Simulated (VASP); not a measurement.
Cost and result of VASP (PAW) for the band gap of LaAlO3 (cubic perovskite). Gaps are without spin-orbit coupling. Each level names its cell: its own relaxed one, PBE's, or the starting one. A gap is the smallest over the k-mesh and a band path; hybrids may have named points in place of the path, and GW has the mesh alone. The cost counts the self-consistent run with its band path or extra points (for GW, with the PBE run and the diagonalisation ahead of it), each on the mesh and cut-off of its row, so the ratios hold those differences too. With PBEsol it took about 50 core-seconds. Costs are core time on shared hosts, one run each; read them as rough ratios.

```csv
level,k-mesh,cut-off (eV),band gap (eV),cost over PBEsol
LDA (own cell),7×7×7,520,…,…
PBEsol (own cell),7×7×7,520,3.43,reference
SCAN (own cell),7×7×7,520,4.02,about 2 times
r2SCAN (own cell),7×7×7,520,…,…
```

Q: Complete the blanks.

A: 
- LDA (own cell), band gap (eV): 3.49
- LDA (own cell), cost over PBEsol: within a factor of 2
- r2SCAN (own cell), band gap (eV): 4.01
- r2SCAN (own cell), cost over PBEsol: about 3 times

Left out are levels that failed, ran on another kind of processor or have no fit band path; at most nine are shown.

The compound is LaAlO3 in the cubic perovskite structure, the ideal cubic form; the compound distorts at low or room temperature.
